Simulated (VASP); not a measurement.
Calculation: PBE GGA, VASP's PBE PAW potentials (set 64) (plane waves; VASP 6.6.1).

VASP input:

File POSCAR:
```
ZrN
1.0
  0.0000000000   2.2900000000   2.2900000000
  2.2900000000   0.0000000000   2.2900000000
  2.2900000000   2.2900000000   0.0000000000
Zr N
1 1
Direct
  0.0000000000   0.0000000000   0.0000000000
  0.5000000000   0.5000000000   0.5000000000
```

**KPOINTS**
```
Automatic mesh
0
Gamma
12 12 12
0 0 0
```

INCAR:
```
ALGO=Normal
EDIFF=1E-6
ENCUT=520
GGA=PE
ISIF=2
ISMEAR=0
LASPH=.True.
LCHARG=.False.
LMAXMIX=4
LREAL=.False.
LWAVE=.False.
NELECT=17.02
NELM=100
PREC=Accurate
SIGMA=0.05
SYSTEM=ZrN
```

POTCAR, in this order: Zr_sv N (PBE.64 set). Program: vasp_std.

Output of the run:

### OSZICAR
```
       N       E                     dE             d eps       ncg     rms          rms(c)
DAV:   1     0.133510260757E+03    0.13351E+03   -0.95861E+03  1728   0.141E+03
DAV:   2    -0.165953396417E+02   -0.15011E+03   -0.14206E+03  2068   0.373E+02
DAV:   3    -0.233069145801E+02   -0.67116E+01   -0.65657E+01  2384   0.768E+01
DAV:   4    -0.235881498374E+02   -0.28124E+00   -0.28052E+00  2364   0.140E+01
DAV:   5    -0.235929241742E+02   -0.47743E-02   -0.47738E-02  2340   0.171E+00    0.224E+01
DAV:   6    -0.202210324846E+02    0.33719E+01   -0.17668E+01  2108   0.338E+01    0.935E+00
DAV:   7    -0.201557658736E+02    0.65267E-01   -0.11671E+00  2240   0.865E+00    0.643E+00
DAV:   8    -0.201433271838E+02    0.12439E-01   -0.22674E-01  2016   0.426E+00    0.104E+00
DAV:   9    -0.201352311982E+02    0.80960E-02   -0.65938E-02  2220   0.165E+00    0.431E-01
DAV:  10    -0.201349125822E+02    0.31862E-03   -0.43178E-03  1968   0.743E-01    0.212E-01
DAV:  11    -0.201348970959E+02    0.15486E-04   -0.34459E-04  2040   0.205E-01    0.356E-02
DAV:  12    -0.201348932209E+02    0.38750E-05   -0.60280E-06  2304   0.273E-02    0.565E-03
DAV:  13    -0.201348933829E+02   -0.16208E-06   -0.23511E-07  1140   0.533E-03
   1 F= -.20134893E+02 E0= -.20134693E+02  d E =-.401325E-03
```

**OUTCAR**
```
------------------------ aborting loop because EDIFF is reached ----------------------------------------
  FORCE on cell =-STRESS in cart. coord.  units (eV):
  Direction    XX          YY          ZZ          XY          YZ          ZX
  --------------------------------------------------------------------------------------
  Total        0.6539880      0.6539880      0.6539880      0.0000000     -0.0000000      0.0000000
  in kB       43.6258517     43.6258517     43.6258517      0.0000000     -0.0000000      0.0000000
  external PRESSURE =      43.6258517 kB  Pullay stress =       0.0000000 kB
  volume of cell :       24.02
      direct lattice vectors                 reciprocal lattice vectors
     0.000000000  2.290000000  2.290000000    -0.218340611  0.218340611  0.218340611
     2.290000000  0.000000000  2.290000000     0.218340611 -0.218340611  0.218340611
     2.290000000  2.290000000  0.000000000     0.218340611  0.218340611 -0.218340611
  FREE ENERGIE OF THE ION-ELECTRON SYSTEM (eV)
  ---------------------------------------------------
  free  energy   TOTEN  =       -20.1348933829 eV

  energy  without entropy=      -20.1344920582  energy(sigma->0) =      -20.13469272
```
(Selected blocks of OUTCAR.)

The cell is charged, with a uniform compensating background.

The compound is ZrN in the rock salt structure. The cell was not relaxed at this level. The run is one of a series of settings (ISMEAR = 0, NELECT = 17.02, SIGMA = 0.05 against the base run), some of them coarse on purpose. The electron count is odd and the run is not spin-polarised, which forces a metal.
